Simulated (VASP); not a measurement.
These are PW91 GGA, VASP's PBE PAW potentials (set 64) (plane waves; VASP) values and carry that method's errors.

Input for VASP

KPOINTS:
```
Automatic mesh
0
Gamma
12 12 9
0 0 0
```

### POSCAR
```
AlB2
1
    1.5326467582    -2.6546215825     0.0000000000
    1.5326467582     2.6546215825     0.0000000000
    0.0000000000     0.0000000000     3.3629123411
Al B
1 2
Direct
  1.0000000000   0.0000000000   0.0000000000
  0.3333330000   0.6666670000   0.5000000000
  0.6666670000   0.3333330000   0.5000000000
```

**INCAR**
```
SYSTEM  =  AlB2
PREC  =  Accurate; ENCUT  =  520; LREAL  =  .FALSE.
LASPH  =  .TRUE.
EDIFF  =  1E-7; NELM  =  100; ALGO  =  Normal
ISMEAR  =  1; SIGMA  =  0.1
GGA  =  91
IBRION  =  2; NSW  =  30; ISIF  =  4
EDIFFG  =  -0.01
LWAVE  =  .FALSE.; LCHARG  =  .FALSE.
```

POTCAR, in this order: Al B (PBE.64 set). Program: vasp_std.

What VASP printed:

File OUTCAR:
```
 ion  position               nearest neighbor table
   1  0.000  0.000  0.000-   2 2.44   3 2.44   2 2.44   3 2.44   3 2.44   3 2.44   2 2.44   2 2.44
                             3 2.44   3 2.44   2 2.44   2 2.44
   2  0.333  0.667  0.500-   3 1.77   3 1.77   3 1.77   1 2.44   1 2.44   1 2.44   1 2.44   1 2.44
                             1 2.44
   3  0.667  0.333  0.500-   2 1.77   2 1.77   2 1.77   1 2.44   1 2.44   1 2.44   1 2.44   1 2.44
                             1 2.44
  LATTYP: Found a hexagonal cell.
 ALAT       =     3.0652931070
 C/A-ratio  =     1.0970932383
 Subroutine PRICEL returns:
 Original cell was already a primitive cell.
 Subroutine GETGRP returns: Found 24 space group operations
The static configuration has the point symmetry D_6h.
The dynamic configuration has the point symmetry D_6h.
 Subroutine INISYM returns: Found 24 space group operations
 Subroutine IBZKPT returns following result:
 Found     95 irreducible k-points:

 Following reciprocal coordinates:
            Coordinates               Weight
  0.000000  0.000000  0.000000      1.000000
  0.083333  0.000000  0.000000      6.000000
  0.166667  0.000000  0.000000      6.000000
  0.250000 -0.000000  0.000000      6.000000
  0.333333  0.000000  0.000000      6.000000
  0.416667 -0.000000  0.000000      6.000000
  0.500000 -0.000000  0.000000      3.000000
  0.083333  0.083333  0.000000      6.000000
  0.166667  0.083333  0.000000     12.000000
  0.250000  0.083333  0.000000     12.000000
  0.333333  0.083333  0.000000     12.000000
  0.416667  0.083333  0.000000     12.000000
  0.166667  0.166667  0.000000      6.000000
  0.250000  0.166667  0.000000     12.000000
  0.333333  0.166667  0.000000     12.000000
  0.416667  0.166667  0.000000      6.000000
  0.250000  0.250000  0.000000      6.000000
  0.333333  0.250000  0.000000     12.000000
  0.333333  0.333333  0.000000      2.000000
  0.000000  0.000000  0.111111      2.000000
  0.083333  0.000000  0.111111     12.000000
  0.166667  0.000000  0.111111     12.000000
  0.250000 -0.000000  0.111111     12.000000
  0.333333  0.000000  0.111111     12.000000
  0.416667 -0.000000  0.111111     12.000000
  0.500000 -0.000000  0.111111      6.000000
  0.083333  0.083333  0.111111     12.000000
  0.166667  0.083333  0.111111     24.000000
  0.250000  0.083333  0.111111     24.000000
  0.333333  0.083333  0.111111     24.000000
  0.416667  0.083333  0.111111     24.000000
  0.166667  0.166667  0.111111     12.000000
  0.250000  0.166667  0.111111     24.000000
  0.333333  0.166667  0.111111     24.000000
  0.416667  0.166667  0.111111     12.000000
  0.250000  0.250000  0.111111     12.000000
  0.333333  0.250000  0.111111     24.000000
  0.333333  0.333333  0.111111      4.000000
  0.000000  0.000000  0.222222      2.000000
  0.083333  0.000000  0.222222     12.000000
   k-points           NKPTS =     95   k-points in BZ     NKDIM =     95   number of bands    NBANDS=      8
   number of dos      NEDOS =    301   number of ions     NIONS =      3
   total plane-waves  NPLWV =  16128
   dimension x,y,z NGX =    24 NGY =   24 NGZ =   28
   dimension x,y,z NGXF=    48 NGYF=   48 NGZF=   56
   ions per type =               1   2
   PREC   = accura    normal or accurate (medium, high low for compatibility)
   ISTART =      0    job   : 0-new  1-cont  2-samecut
   ICHARG =      2    charge: 1-file 2-atom 10-const
   ISPIN  =      1    spin polarized calculation?
   LNONCOLLINEAR =      F non collinear calculations
   LSORBIT =      F    spin-orbit coupling
   INIWAV =      1    electr: 0-lowe 1-rand  2-diag
   ENCUT  =  520.0 eV  38.22 Ry    6.18 a.u.   5.70  5.70  6.25*2*pi/ulx,y,z
...
```

### OSZICAR
```
       N       E                     dE             d eps       ncg     rms          rms(c)
DAV:   1     0.545360015666E+01    0.54536E+01   -0.38501E+03  1592   0.868E+02
DAV:   2    -0.182440103369E+02   -0.23698E+02   -0.22465E+02  2184   0.118E+02
DAV:   3    -0.186031910651E+02   -0.35918E+00   -0.35920E+00  2000   0.170E+01
DAV:   4    -0.186042731771E+02   -0.10821E-02   -0.10821E-02  2416   0.827E-01
DAV:   5    -0.186042739827E+02   -0.80556E-06   -0.80566E-06  2040   0.158E-02    0.518E+00
DAV:   6    -0.173168725368E+02    0.12874E+01   -0.29425E+00  1776   0.974E+00    0.241E+00
DAV:   7    -0.171436759988E+02    0.17320E+00   -0.10119E+00  2064   0.574E+00    0.844E-01
DAV:   8    -0.171437152231E+02   -0.39224E-04   -0.46590E-02  1720   0.175E+00    0.267E-01
DAV:   9    -0.171415941559E+02    0.21211E-02   -0.12237E-02  1792   0.639E-01    0.576E-02
DAV:  10    -0.171416072634E+02   -0.13108E-04   -0.16789E-04  2216   0.132E-01    0.342E-02
DAV:  11    -0.171416060610E+02    0.12024E-05   -0.18486E-05  1896   0.297E-02    0.330E-03
DAV:  12    -0.171416058856E+02    0.17539E-06   -0.34397E-07  2048   0.596E-03    0.102E-03
DAV:  13    -0.171416058510E+02    0.34614E-07   -0.33454E-07  1800   0.342E-03
   1 F= -.17141606E+02 E0= -.17141516E+02  d E =-.171416E+02
       N       E                     dE             d eps       ncg     rms          rms(c)
DAV:   1    -0.171458551243E+02   -0.42492E-02   -0.76080E-02  2232   0.241E+00    0.186E-01
DAV:   2    -0.171443323292E+02    0.15228E-02   -0.41096E-03  1968   0.433E-01    0.937E-02
DAV:   3    -0.171440899879E+02    0.24234E-03   -0.13137E-03  2032   0.218E-01    0.313E-02
DAV:   4    -0.171440828511E+02    0.71368E-05   -0.46257E-05  1816   0.551E-02    0.934E-03
DAV:   5    -0.171440825041E+02    0.34705E-06   -0.46616E-06  1936   0.138E-02    0.284E-03
DAV:   6    -0.171440823968E+02    0.10731E-06   -0.37983E-07  1864   0.447E-03    0.629E-04
DAV:   7    -0.171440823925E+02    0.42946E-08   -0.88077E-09  1032   0.852E-04
   2 F= -.17144082E+02 E0= -.17143940E+02  d E =-.247654E-02
       N       E                     dE             d eps       ncg     rms          rms(c)
DAV:   1    -0.171442518900E+02   -0.16949E-03   -0.21103E-03  2216   0.403E-01    0.299E-02
DAV:   2    -0.171442082358E+02    0.43654E-04   -0.11712E-04  1952   0.726E-02    0.147E-02
DAV:   3    -0.171442010142E+02    0.72216E-05   -0.37371E-05  2024   0.367E-02    0.481E-03
DAV:   4    -0.171442005938E+02    0.42040E-06   -0.12347E-06  1816   0.919E-03    0.151E-03
DAV:   5    -0.171442005477E+02    0.46099E-07   -0.12411E-07  1368   0.226E-03
   3 F= -.17144201E+02 E0= -.17144083E+02  d E =-.259470E-02
```

### OUTCAR
```
------------------------ aborting loop because EDIFF is reached ----------------------------------------
  FORCE on cell =-STRESS in cart. coord.  units (eV):
  Direction    XX          YY          ZZ          XY          YZ          ZX
  --------------------------------------------------------------------------------------
  Total       -1.5115522     -1.5115517     -1.5114668      0.0000000      0.0000000     -0.0000000
  in kB      -88.5000466    -88.5000166    -88.4950479      0.0000000      0.0000000     -0.0000000
  external PRESSURE =     -88.4983704 kB  Pullay stress =       0.0000000 kB
  volume of cell :       27.36
      direct lattice vectors                 reciprocal lattice vectors
     1.527588774 -2.645860922  0.000000000     0.327313220 -0.188974408  0.000000000
     1.527588774  2.645860922 -0.000000000     0.327313220  0.188974408  0.000000000
    -0.000000000  0.000000000  3.385218992     0.000000000  0.000000000  0.295401864
 POSITION                                       TOTAL-FORCE (eV/Angst)
 -----------------------------------------------------------------------------------
     -0.00000      0.00000      0.00000        -0.000000      0.000000      0.000000
      1.52759      0.88196      1.69261        -0.000000      0.000000      0.000000
      1.52759     -0.88196      1.69261         0.000000     -0.000000      0.000000
 -----------------------------------------------------------------------------------
    total drift:                                0.000000     -0.000000      0.000000
  FREE ENERGIE OF THE ION-ELECTRON SYSTEM (eV)
  ---------------------------------------------------
  free  energy   TOTEN  =       -17.1442005477 eV

  energy  without entropy=      -17.1438484434  energy(sigma->0) =      -17.14408318

 reached required accuracy - stopping structural energy minimisation
```
(Selected blocks of OUTCAR.)

File CONTCAR:
```
AlB2
   1.00000000000000
     1.5275887739219629   -2.6458609215656139    0.0000000000000000
     1.5275887739219629    2.6458609215656139   -0.0000000000000000
    -0.0000000000000000    0.0000000000000000    3.3852189924732308
  Al              B
     1     2
Direct
     0.0000000000000000    0.0000000000000000    0.0000000000000000
     0.3333330000000032    0.6666669999999968    0.5000000000000000
     0.6666669999999968    0.3333330000000032    0.5000000000000000
```

### OUTCAR
```
 val. band max:        9.1484419614   @ k =   0.4167   0.0833   0.1111

 cond. band min:       9.2538518861   @ k =   0.2500  -0.0000   0.0000


 Fermi energy:         9.1567572762

 k-point     1 :       0.0000    0.0000    0.0000
  band No.  band energies     occupation
      1      -5.8998      2.00000
      2       4.1487      2.00000
      3       7.8398      2.00000
      4       7.8399      2.00000
      5       8.2153      2.00000
      6      12.7413      0.00000
      7      12.7414      0.00000
      8      15.8928      0.00000

 k-point     2 :       0.0833    0.0000    0.0000
  band No.  band energies     occupation
      1      -5.7737      2.00000
      2       4.2782      2.00000
      3       7.1343      2.00000
      4       7.4770      2.00000
      5       8.3310      2.00000
      6      12.5863      0.00000
      7      13.3407      0.00000
      8      16.1195      0.00000

 k-point     3 :       0.1667    0.0000    0.0000
  band No.  band energies     occupation
      1      -5.3962      2.00000
      2       4.6650      2.00000
      3       5.5316      2.00000
      4       6.7310      2.00000
      5       8.6804      2.00000
      6      12.1443      0.00000
      7      14.7738      0.00000
      8      16.3497      0.00000

 k-point     4 :       0.2500   -0.0000    0.0000
  band No.  band energies     occupation
      1      -4.7704      2.00000
      2       3.6636      2.00000
      3       5.3023      2.00000
      4       5.9916      2.00000
      5       9.2539     -0.04369
      6      11.6316      0.00000
      7      14.5911      0.00000
      8      16.1108      0.00000

 k-point     5 :       0.3333    0.0000    0.0000
  band No.  band energies     occupation
      1      -3.9014      2.00000
      2       1.8115      2.00000
      3       5.4138      2.00000
      4       6.1695      2.00000
      5      10.0260     -0.00000
      6      11.2233      0.00000
      7      12.7223      0.00000
...
```

The compound is AlB2 in the AlB2 type structure. This cell is one point of a volume scan, at 1.06 of the reference volume. Symmetry was kept, so distortions that lower it aren't found. The electron count is odd and the run is not spin-polarised, which forces a metal.
